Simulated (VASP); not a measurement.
Data:

```yaml
crystal:
  lattice:
    - [3.15005, 0.00000, 0.00000]
    - [0.00000, 3.15005, 0.00000]
    - [0.00000, 0.00000, 3.15005]
  atoms:
    - { symbol: Zn, position: [0.49704, 0.48478, 0.52023] }
    - { symbol: Au, position: [0.00296, 0.01523, 0.97977] }
```

Method: PBE GGA, VASP's PBE PAW potentials (set 64) (plane waves; VASP). Numerical set-up: 300 eV cut-off, 8×8×8 Γ-centred mesh, Fermi-Dirac smearing of 0.10 eV, potentials Zn Au.

At this cut-off the stress carries a Pulay error, which pulls relaxed volumes low.

Problem. Which forces act on the atoms, in eV/Å?

Solution. 
```tsv
atom	Fx	Fy	Fz
Zn1	0.079	0.398	-0.510
Au2	-0.079	-0.398	0.510
```

Problem. Give the stress tensor in GPa (positive for a compressed cell).

Solution. 
```
 5.99   0.19  -0.25
 0.19   5.57  -1.21
-0.25  -1.21   5.25
```
The pressure is its mean diagonal, 5.60 GPa.

The structure comes from a computed database's ZnAu entry; how it stands against other phases isn't given here. The cell was not relaxed at this level, atoms are displaced from their ideal sites. The electron count is odd and the run is not spin-polarised, which forces a metal.
